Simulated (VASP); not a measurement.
All values below come from PBE GGA, VASP's PBE PAW potentials (set 64) (plane waves; VASP).

Input for VASP

INCAR:
```
! general
SYSTEM  = InN
PREC    = Accurate
ENCUT   = 400   ! plane-wave cut-off (eV)
LREAL   = .FALSE.   ! projection in real space or not
LASPH   = .TRUE.   ! aspherical one-centre terms

! electronic loop
EDIFF   = 1E-6   ! SCF stop (eV)
NELM    = 100   ! most electronic steps
ALGO    = Normal   ! blocked Davidson
LMAXMIX = 4

! smearing
ISMEAR  = -1   ! Fermi-Dirac
SIGMA   = 0.1   ! width (eV)

! functional
GGA     = PE

! ions
ISIF    = 2   ! forces and stress, cell fixed

! output
LWAVE   = .FALSE.
LCHARG  = .FALSE.
```

**KPOINTS**
```
Regular mesh
0
Gamma
  2 2 1
```

**POSCAR**
```
InN
1
    3.4006210000     0.0000000000     0.0000000000
   -1.7003110000     2.9450240000     0.0000000000
    0.0000000000     0.0000000000    11.1327620000
In N
4 4
Direct
  0.0000000000   0.0000000000   0.0000000000
  0.0000000000   0.0000000000   0.5000000000
  0.6666670000   0.3333330000   0.7501800000
  0.3333330000   0.6666670000   0.2501800000
  0.0000000000   0.0000000000   0.8121600000
  0.0000000000   0.0000000000   0.3121600000
  0.6666670000   0.3333330000   0.5632900000
  0.3333330000   0.6666670000   0.0632900000
```

POTCAR, in this order: In_d N (PBE.64 set). Program: vasp_std.

Q: What will the output report for the number of irreducible k-points (NKPTS), largest plane-wave count, number of space-group operations, FFT grid (NGX, NGY, NGZ)?

A: 
```yaml
number of irreducible k-points (NKPTS): 2
largest_plane_wave_count: 2053
number_of_space_group_operations: 12
FFT grid (NGX, NGY, NGZ): 24 × 24 × 80
```

The structure was generated: InN was put into an ordered model structure, which need not be its known phase. The cell was not relaxed at this level. The k-mesh is coarse (spacing up to 1.07 per Å, 2π included), so the numbers may not be converged in it. The run is one of a series of settings (KPOINTS 2×2×1 Γ-centred mesh against the base run), some of them coarse on purpose.
